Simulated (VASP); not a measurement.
# CdIr: structure and properties in VASP

Wanted: the relaxed cell of CdIr and its properties. The steps: relaxing cell and atoms (PBE), second relaxation, density, ELF and potential (PBE), bands along the symmetry lines (PBE), density of states (PBE), bands along the symmetry lines (PBE + SOC) and zone-centre phonons (PBE). The cell is generated by rule, not measured, and may not be a known phase.

Calculated with VASP 6.6.1; PBE; plane waves and PAW (Cd, Ir), in the first sound run; inputs show where later runs differ.

### 1. Set-up

Before any relaxation, the start is as follows. Symmetry: P6/mmm, No. 191, hexagonal system. The conventional cell has a = 3.285 Å, b = 3.285 Å, c = 4.448 Å, α = 90.00°, β = 90.00°, γ = 120.00°. Cd has 2 Ir at 2.22 Å nearest. Nearest to Ir lie 2 Cd at 2.22 Å. Farther neighbours are not listed.

Coordinates:

```xyz
2
Lattice="3.2854 0.0000 0.0000 -1.6427 2.8452 0.0000 0.0000 0.0000 4.4478" Properties=species:S:1:pos:R:3 pbc="T T T"
Cd    0.0000    0.0000    0.0000
Ir    0.0000    0.0000    2.2239
```

### 2. Relaxing cell and atoms (PBE)

The start need not lie at this functional's minimum. ISIF = 3 frees volume, shape and positions, and EDIFFG sets the threshold on forces and stress at which the search stops. PBE, the usual starting point, adds the gradient of the density.

Contents of INCAR:

```
SYSTEM = CdIr
PREC = Accurate
ENCUT = 400
EDIFF = 1E-06
NELM = 100
ISMEAR = 0
SIGMA = 0.05
LREAL = .FALSE.
ALGO = Normal
GGA = PE
LORBIT = 11
LWAVE = .FALSE.
LCHARG = .FALSE.
IBRION = 2
NSW = 60
ISIF = 3
EDIFFG = -0.01
```

Contents of POSCAR:

```
CdIr
1.0
    3.2853797500      0.0000000000      0.0000000000
   -1.6426898800      2.8452223300      0.0000000000
    0.0000000000      0.0000000000      4.4478366900
Cd Ir
1 1
Direct
    0.0000000000      0.0000000000      0.0000000000
    0.0000000000      0.0000000000      0.5000000000
```

Contents of KPOINTS:

```
Automatic mesh
0
Gamma
8 8 5
0 0 0
```

The projector-augmented-wave data sets are Cd and Ir (PBE family, release 64).

Launch:

```console
$ mpirun -np 1 vasp_std
```

The log of the run:

```text
[banner, memory and clock lines left out]
running    1 mpi-ranks, on    1 nodes
 distrk:  each k-point on    1 cores,    1 groups
 distr:  one band on    1 cores,    1 groups

 POSCAR found type information on POSCAR CdIr
 POSCAR found :  2 types and       2 ions
 LDA part: xc-table for (Slater+PW92), standard interpolation
 POSCAR, INCAR and KPOINTS ok, starting setup
 FFT: planning ... GRIDC
 FFT: planning ... GRID_SOFT
 FFT: planning ... GRID
 WAVECAR not read
 entering main loop
       N       E                     dE             d eps       ncg     rms          rms(c)
DAV:   1     0.139851857645E+03    0.13985E+03   -0.93068E+03   856   0.117E+03
DAV:   2     0.150674837985E-01   -0.13984E+03   -0.13396E+03   870   0.345E+02
DAV:   3    -0.492676616224E+01   -0.49418E+01   -0.47633E+01  1032   0.689E+01
DAV:   4    -0.496098567572E+01   -0.34220E-01   -0.34208E-01   894   0.566E+00
DAV:   5    -0.496146154040E+01   -0.47586E-03   -0.47585E-03  1068   0.662E-01    0.161E+01
DAV:   6    -0.470407068590E+01    0.25739E+00   -0.30343E-01   956   0.844E+00    0.102E+01
DAV:   7    -0.462411492048E+01    0.79956E-01   -0.23678E-01   912   0.549E+00    0.898E-01
DAV:   8    -0.462231051351E+01    0.18044E-02   -0.33977E-02   882   0.309E+00    0.418E-01
DAV:   9    -0.462220059128E+01    0.10992E-03   -0.82853E-04  1014   0.397E-01    0.126E-01
DAV:  10    -0.462222005214E+01   -0.19461E-04   -0.78150E-05  1016   0.861E-02    0.339E-02
DAV:  11    -0.462222631529E+01   -0.62632E-05   -0.21578E-05   956   0.565E-02    0.201E-02
DAV:  12    -0.462222553745E+01    0.77784E-06   -0.63760E-07   504   0.802E-03
   1 F= -.46222255E+01 E0= -.46213342E+01  d E =-.462223E+01
 curvature:   0.00 expect dE= 0.000E+00 dE for cont linesearch  0.000E+00
 trial: gam= 0.00000 g(F)=  0.265E-63 g(S)=  0.295E+02 ort = 0.000E+00 (trialstep = 0.100E+01)
 search vector abs. value=  0.295E+02
 bond charge predicted
       N       E                     dE             d eps       ncg     rms          rms(c)
DAV:   1    -0.131211012554E+03   -0.12659E+03   -0.40737E+03   840   0.697E+02    0.225E+02
DAV:   2    -0.496591263767E+02    0.81552E+02   -0.17878E+02  1056   0.183E+02    0.851E+01
DAV:   3    -0.234307315142E+02    0.26228E+02   -0.77340E+00   916   0.262E+01    0.651E+01
DAV:   4    -0.360375291622E+01    0.19827E+02   -0.93514E+01  1026   0.423E+01    0.159E+01
DAV:   5    -0.231947458791E+01    0.12843E+01   -0.95457E+00   912   0.206E+01    0.172E+01
DAV:   6    -0.200987204958E+01    0.30960E+00   -0.59492E-01   882   0.505E+00    0.687E+00
DAV:   7    -0.200943139944E+01    0.44065E-03   -0.12281E-01   912   0.326E+00    0.801E-01
DAV:   8    -0.201477133016E+01   -0.53399E-02   -0.16777E-02   950   0.747E-01    0.644E-01
DAV:   9    -0.201690411700E+01   -0.21328E-02   -0.32543E-03   858   0.420E-01    0.238E-01
DAV:  10    -0.201659120592E+01    0.31291E-03   -0.30329E-03   914   0.310E-01    0.983E-02
DAV:  11    -0.201661690765E+01   -0.25702E-04   -0.90323E-05   852   0.678E-02    0.398E-02
DAV:  12    -0.201662297050E+01   -0.60629E-05   -0.97195E-06   852   0.216E-02    0.797E-03
DAV:  13    -0.201662417968E+01   -0.12092E-05   -0.23700E-06   810   0.889E-03    0.283E-03
DAV:  14    -0.201662422898E+01   -0.49291E-07   -0.69173E-08   420   0.194E-03
   2 F= -.20166242E+01 E0= -.20138051E+01  d E =0.260560E+01
[... from here on, the cycles between the ionic steps are left out ...]
   3 F= -.70986097E+01 E0= -.70951723E+01  d E =-.247638E+01
   4 F= -.72422144E+01 E0= -.72369139E+01  d E =-.261999E+01
   5 F= -.73904156E+01 E0= -.73882433E+01  d E =-.276819E+01
   6 F= -.74031115E+01 E0= -.74005672E+01  d E =-.278089E+01
   7 F= -.74009447E+01 E0= -.73986163E+01  d E =-.277872E+01
   8 F= -.84311792E+01 E0= -.84283855E+01  d E =-.103023E+01
   9 F= -.84554006E+01 E0= -.84516993E+01  d E =-.105446E+01
  10 F= -.84548211E+01 E0= -.84512391E+01  d E =-.105388E+01
  11 F= -.84578966E+01 E0= -.84549067E+01  d E =-.307551E-02
  12 F= -.84595229E+01 E0= -.84563142E+01  d E =-.470181E-02
 curvature:  -0.27 expect dE=-0.847E-03 dE for cont linesearch -0.694E-06
 trial: gam= 0.16146 g(F)=  0.210E-63 g(S)=  0.315E-02 ort = 0.217E-03 (trialstep = 0.776E+00)
 search vector abs. value=  0.369E-02
 bond charge predicted
       N       E                     dE             d eps       ncg     rms          rms(c)
DAV:   1    -0.847617645869E+01   -0.16653E-01   -0.48390E-01   870   0.674E+00    0.692E-01
DAV:   2    -0.846915250296E+01    0.70240E-02   -0.31367E-02   940   0.191E+00    0.634E-01
DAV:   3    -0.846270364623E+01    0.64489E-02   -0.21227E-02  1016   0.135E+00    0.236E-01
DAV:   4    -0.846086766640E+01    0.18360E-02   -0.26810E-03   840   0.463E-01    0.703E-02
DAV:   5    -0.846081195947E+01    0.55707E-04   -0.19285E-04   936   0.139E-01    0.365E-02
DAV:   6    -0.846080571259E+01    0.62469E-05   -0.14297E-05   940   0.436E-02    0.108E-02
DAV:   7    -0.846080545902E+01    0.25357E-06   -0.12743E-06   508   0.136E-02
  13 F= -.84608055E+01 E0= -.84580285E+01  d E =-.128255E-02
 trial-energy change:   -0.001283  1 .order   -0.001195   -0.002473    0.000083
 step:   0.7554(harm=  0.7512)  dis= 0.00000  next Energy=    -8.460807 (dE=-0.128E-02)
 reached required accuracy - stopping structural energy minimisation
```

Elapsed: 2.5 min, on 1 MPI rank of AMD EPYC 7R43, shared host; peak memory 0.13 GiB.

The logs omit lines about the potential files and the build; timing stands in the text.

Parts of OUTCAR (step 2):

```text
ion  position               nearest neighbor table
   1  0.000  0.000  0.000-   2 2.22   2 2.22
   2  0.000  0.000  0.500-   1 2.22   1 2.22

  LATTYP: Found a hexagonal cell.
 ALAT       =     3.2853797500
 C/A-ratio  =     1.3538272676

 Subroutine GETGRP returns: Found 24 space group operations
 (whereof 24 operations were pure point group operations)

The static configuration has the point symmetry D_6h.

 Found     30 irreducible k-points:

   k-points           NKPTS =     30   k-points in BZ     NKDIM =     30   number of bands    NBANDS=     14

   dimension x,y,z NGX =    24 NGY =   24 NGZ =   30
   dimension x,y,z NGXF=    48 NGYF=   48 NGZF=   60

   ENCUT  =  400.0 eV  29.40 Ry    5.42 a.u.   5.36  5.36  7.25*2*pi/ulx,y,z

   NELECT =      21.0000    total number of electrons

 k-points in reciprocal lattice and weights: Automatic mesh
   0.00000000  0.00000000  0.00000000       0.003
   0.12500000  0.00000000  0.00000000       0.019
   0.25000000  0.00000000  0.00000000       0.019
   0.37500000  0.00000000  0.00000000       0.019
   0.50000000  0.00000000  0.00000000       0.009
   0.12500000  0.12500000  0.00000000       0.019
   0.25000000  0.12500000  0.00000000       0.038
   0.37500000  0.12500000  0.00000000       0.038
   0.25000000  0.25000000  0.00000000       0.019
[...]
0.25000000  0.25000000  0.40000000       0.038
   0.37500000  0.25000000  0.40000000       0.038

 average (electrostatic) potential at core
       1 -37.3777       2 -52.9979

 E-fermi :   4.8871

 k-point     1 :       0.0000    0.0000    0.0000
  band No.  band energies     occupation
    ...
      6      -3.3485      2.00000
      7      -0.9433      2.00000
      8       2.7655      2.00000
      9       2.8401      2.00000
     10       2.8401      2.00000
     11       5.3552      0.00000
     12       5.3552      0.00000
     13       5.8213      0.00000
     14      16.8772      0.00000

 k-point     2 :       0.1250    0.0000    0.0000
  band No.  band energies     occupation
    ...
      6      -3.3871      2.00000
      7      -0.4396      2.00000
      8       2.5299      2.00000
      9       2.7761      2.00000
     10       3.2968      2.00000
     11       5.2374      0.00000
     12       5.5414      0.00000
     13       5.9158      0.00000
     14      17.7797      0.00000

 k-point     3 :       0.2500    0.0000    0.0000
  band No.  band energies     occupation
    ...
      6      -2.1229      2.00000
      7       0.4777      2.00000
      8       2.4037      2.00000
      9       2.5532      2.00000
     10       4.5397      2.00000
     11       4.9650      0.02758
     12       6.1884      0.00000
     13       6.5596      0.00000
     14      14.6807      0.00000

  Total        0.0064046      0.0064046     -0.0069636     -0.0000000      0.0000000      0.0000000
  in kB        0.2804518      0.2804518     -0.3049294     -0.0000000      0.0000000      0.0000000
  external PRESSURE =       0.0853247 kB  Pullay stress =       0.0000000 kB

  energy-cutoff  :      400.00
  volume of cell :       36.59
      direct lattice vectors                 reciprocal lattice vectors
     2.762269331  0.000000001 -0.000000000     0.362021179  0.209013025  0.000000000
    -1.381134669  2.392195415  0.000000000    -0.000000000  0.418026050  0.000000000
    -0.000000000 -0.000000000  5.537077533     0.000000000 -0.000000000  0.180600686

 POSITION                                       TOTAL-FORCE (eV/Angst)
 -----------------------------------------------------------------------------------
     -1.38113      2.39220      0.00000        -0.000000     -0.000000      0.000000
      2.76227      0.00000      2.76854         0.000000      0.000000      0.000000
 -----------------------------------------------------------------------------------
    total drift:                               -0.000000      0.000000     -0.000000

  FREE ENERGIE OF THE ION-ELECTRON SYSTEM (eV)
  ---------------------------------------------------
  free  energy   TOTEN  =        -8.4608054590 eV

  energy  without entropy=       -8.4552515679  energy(sigma->0) =       -8.45802851

 reached required accuracy - stopping structural energy minimisation

 total charge
# of ion       s       p       d       tot
------------------------------------------
    1        0.565   0.384   9.488  10.437
    2        0.639   0.469   6.912   8.020
--------------------------------------------------
tot          1.204   0.853  16.400  18.457

[... 3 further parts left out ...]
```

This run has no spin polarisation. Its electron count is odd, so without a moment it is a metal by construction. The k-mesh is coarse for a metal. After so large a change of volume the plane waves of the start cell no longer fit, so the final stress carries a basis-set error. The run keeps the 24 symmetry operations of its start, so it cannot find a distortion of lower symmetry.

Relaxation path:

```csv
step,energy less that of the first step (eV),largest force (eV/Å),pressure (GPa),volume (Å³)
1,0.0000,0.0000,29.02,41.58
2,2.6056,0.0000,-63.30,56.24
3,-2.4764,0.0000,-23.18,50.65
4,-2.6200,0.0000,-21.51,49.65
5,-2.7682,0.0000,-15.83,46.76
6,-2.7809,0.0000,-17.27,47.26
7,-2.7787,0.0000,-16.73,47.06
8,-3.8090,0.0000,6.83,35.13
9,-3.8332,0.0000,0.97,36.28
10,-3.8326,0.0000,1.90,36.07
11,-3.8357,0.0000,-1.79,37.02
12,-3.8373,0.0000,-0.45,36.66
13,-3.8386,0.0000,0.01,36.59
```

```csv
cell as run,before,after,change
a (Å),3.285,2.762,-15.9 %
b (Å),3.285,2.762,-15.9 %
c (Å),4.448,5.537,+24.5 %
volume (Å³/atom),20.79,18.29,-12.0 %
```

Final coordinates:

```xyz
2
Lattice="2.7623 0.0000 0.0000 -1.3811 2.3922 0.0000 0.0000 0.0000 5.5371" Properties=species:S:1:pos:R:3 pbc="T T T"
Cd    0.0000    0.0000    0.0000
Ir    0.0000    0.0000    2.7685
```

Numbers from this step:

```yaml
electrons: 21
bands: 14
irreducible_k_points: 30
symmetry_operations: 24
free_energy_toten: -8.461 eV
energy_at_zero_smearing: -8.458 eV
fermi_energy: 4.887 eV
pressure: 0.008532 GPa
metallic: yes
scf_cycles_over_all_ionic_steps: 119
```

It ends with forces that vanish by symmetry and a pressure of 0.01 GPa.

(Continued in part 2 of 5.)

[Lines on the potential files, build, host, timing and source positions are cut from VASP's logs without a mark.]

[Logs are printed without paths, hosts, clocks, repeated set-up lines and the standing remarks that a program may print on its own settings, such as how far it seeks lower states.]

[Hosts, paths, dates, database ids (printed as entryN), source tags and the programs' standing remarks are cut or masked in the printed files.]

[A measured line is paired with the nearest computed mode of its activity, which favours agreement.]

[In band tables of VASP the shares of atoms and orbitals are scaled to a sum of 1 inside the atoms' spheres.]
